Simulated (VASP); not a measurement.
Calculation: SCAN meta-GGA, VASP's PBE PAW potentials (set 64) (plane waves; VASP 6.6.1).

Input for VASP

File KPOINTS:
```
Automatic mesh
0
Gamma
11 11 6
0 0 0
```

### POSCAR
```
Gd
1
    1.8088157816    -3.1329606219     0.0000000000
    1.8088157816     3.1329606219    -0.0000000000
   -0.0000000000    -0.0000000000     5.6083033852
Gd
2
Direct
  0.3333330000   0.6666670000   0.2500000000
  0.6666670000   0.3333330000   0.7500000000
```

INCAR:
```
SYSTEM = Gd
PREC = Accurate
ENCUT = 520
EDIFF = 1E-6
NELM = 100
ALGO = Normal
LREAL = .FALSE.
LASPH = .TRUE.
ISMEAR = 1
SIGMA = 0.1
METAGGA = SCAN
LMIXTAU = .TRUE.
LMAXMIX = 6
LWAVE = .FALSE.
LCHARG = .FALSE.
IBRION = 2
ISIF = 3
NSW = 60
EDIFFG = -0.01
```

POTCAR, in this order: Gd_3 (PBE.64 set). Program: vasp_std.

The 4f electrons are frozen in the core of the lanthanide potential, so 4f levels and their magnetism are missing. The run is not spin-polarised, while real Gd is ferromagnetic at low temperature.

### Question
Estimate the energy per atom (σ→0) and band gap (on the k-mesh).

### Answer

- energy per atom (σ→0) = -45.892 eV/atom
- band gap (on the k-mesh) = none (metal, semimetal or under 0.01 eV)

OSZICAR:
```
...
DAV:   2    -0.917831108949E+02   -0.53982E-05   -0.19282E-05  1714   0.401E-02    0.895E-03
DAV:   3    -0.917831190445E+02   -0.81496E-05   -0.96262E-06  1664   0.330E-02    0.279E-03
DAV:   4    -0.917831176700E+02    0.13745E-05   -0.76292E-06  1669   0.351E-02    0.175E-03
DAV:   5    -0.917831137142E+02    0.39558E-05   -0.11396E-05  1664   0.441E-02    0.371E-03
DAV:   6    -0.917831137734E+02   -0.59216E-07   -0.10828E-05  1664   0.423E-02    0.134E-03
DAV:   7    -0.917831089445E+02    0.48290E-05   -0.22732E-06  1664   0.196E-02    0.216E-04
DAV:   8    -0.917831091759E+02   -0.23145E-06   -0.57468E-07   832   0.110E-02
   3 F= -.91783109E+02 E0= -.91783175E+02  d E =-.169873E-04
```

The crystal is elemental Gd in the hcp structure. This run relaxes it. Symmetry was kept, so distortions that lower it aren't found. The start is the result of an earlier pass, so the volume barely changes here and ends at 31.72 Å^3/atom.
